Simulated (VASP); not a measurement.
A VASP calculation is set up with these files.

File KPOINTS:
```
Automatic mesh
0
gamma
  12 12 1
0 0 0
```

### INCAR
```
# general
SYSTEM   =  Nb2C
PREC     =  Accurate
ENCUT    =  400   # plane-wave cut-off (eV)
LREAL    =  .FALSE.
LASPH    =  .TRUE.   # aspherical one-centre terms

# electronic loop
EDIFF    =  1E-6   # SCF stop (eV)
NELM     =  100   # most electronic steps
ALGO     =  Normal
LMAXMIX  =  4   # l cut-off of mixed one-centre charges

# smearing
ISMEAR   =  -1
SIGMA    =  0.1   # width (eV)

# functional
GGA      =  PE   # PBE

# ions
ISIF     =  2   # forces and stress, cell fixed

# output
LWAVE    =  .FALSE.
LCHARG   =  .FALSE.
```

**POSCAR**
```
Nb2C
1.0
  3.0393700000   0.0000000000   0.0000000000
 -1.5196850000   2.6321710000   0.0000000000
  0.0000000000   0.0000000000  16.4711850000
C Nb
1 2
Cart
  0.0000000000   0.0000000000   8.2355925000
 -0.0000015197   1.7547815441   9.4711784428
  1.5196865197   0.8773894559   7.0000065572
```

POTCAR, in this order: C Nb_sv (PBE.64 set). Program: vasp_std.

Task: Translate this PBE calculation to Quantum ESPRESSO's pw.x.

Result: One equivalent input (not run):
```
&CONTROL
  calculation = 'scf'
  pseudo_dir = './pseudo'
  outdir = './out'
  tprnfor = .true.
  tstress = .true.
/
&SYSTEM
  ibrav = 0
  nat = 3
  ntyp = 2
  ecutwfc = 82
  occupations = 'smearing'
  smearing = 'fermi-dirac'
  degauss = 0.00735
  input_dft = 'pbe'
/
&ELECTRONS
  conv_thr = 7.3e-08
  electron_maxstep = 100
/
ATOMIC_SPECIES
  C 12.011 C.upf
  Nb 92.906 Nb.upf
CELL_PARAMETERS angstrom
     3.0393700    0.0000000    0.0000000
    -1.5196850    2.6321710    0.0000000
     0.0000000    0.0000000   16.4711850
ATOMIC_POSITIONS crystal
  C    0.0000000  0.0000000  0.5000000
  Nb   0.3333330  0.6666670  0.5750150
  Nb   0.6666670  0.3333330  0.4249850
K_POINTS automatic
  12 12 1 0 0 0
```
What does not carry over: the potentials are each code's own (VASP's PAW set, PseudoDojo norm-conserving files in pw.x), so ENCUT and ecutwfc are chosen apart and not converted; conv_thr bounds pw.x's estimated SCF error, while EDIFF bounds the energy change between steps.

The cell is a sheet with vacuum, built from a generated structure.
